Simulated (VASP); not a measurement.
Calculation: AM05 GGA, VASP's PBE PAW potentials (set 64) (plane waves; VASP).

VASP input:

### INCAR
```
EDIFF=1E-7   ! SCF stop (eV)
LREAL=.FALSE.
LMAXMIX=4   ! l cut-off of mixed one-centre charges
GGA=AM
SYSTEM=CsSnI3
ISMEAR=0   ! Gaussian
ENCUT=520
ISIF=2   ! forces and stress, cell fixed
LASPH=.TRUE.   ! aspherical one-centre terms
PREC=Accurate
ALGO=Normal
LCHARG=.FALSE.
SIGMA=0.05
NELM=100
LWAVE=.FALSE.
```

POSCAR:
```
CsSnI3
1
    6.1007480429     0.0000000000     0.0000000000
    0.0000000000     6.1007480429     0.0000000000
    0.0000000000     0.0000000000     6.1007480429
Cs Sn I
1 1 3
Direct
  0.0000000000   0.0000000000   0.0000000000
  0.5000000000   0.5000000000   0.5000000000
  0.5000000000   0.0000000000   0.5000000000
  0.0000000000   0.5000000000   0.5000000000
  0.5000000000   0.5000000000   0.0000000000
```

### KPOINTS
```
Automatic mesh
0
Gamma
4 4 4
0 0 0
```

POTCAR, in this order: Cs_sv Sn_d I (PBE.64 set). Program: vasp_std.

Unless said otherwise, spin-orbit coupling is left out, though it shifts the bands of the heavy elements here.

Problem. What does the run give for the energy per atom (σ→0), pressure, band gap (on the k-mesh)?

Solution. 
```
Property                           Value
------------------------  --------------
energy per atom (σ→0)     -2.779 eV/atom
band gap (on the k-mesh)         0.04 eV
pressure                        1.10 GPa
```

**OSZICAR**
```
...
DAV:   9    -0.138954517676E+02    0.81558E-04   -0.19485E-03   656   0.336E-01    0.180E-01
DAV:  10    -0.138961306057E+02   -0.67884E-03   -0.24708E-03   594   0.326E-01    0.631E-02
DAV:  11    -0.138962509276E+02   -0.12032E-03   -0.66490E-04   608   0.178E-01    0.115E-02
DAV:  12    -0.138962605105E+02   -0.95828E-05   -0.52810E-05   666   0.474E-02    0.161E-02
DAV:  13    -0.138962608371E+02   -0.32660E-06   -0.24752E-06   684   0.104E-02    0.469E-03
DAV:  14    -0.138962605684E+02    0.26864E-06   -0.73541E-07   682   0.687E-03    0.131E-03
DAV:  15    -0.138962605679E+02    0.53251E-09   -0.18212E-07   440   0.336E-03
   1 F= -.13896261E+02 E0= -.13895639E+02  d E =-.124320E-02
```

The compound is CsSnI3 in the cubic perovskite structure, the ideal cubic form; the compound distorts at low or room temperature. This cell is one point of a volume scan, at 0.94 of the reference volume.
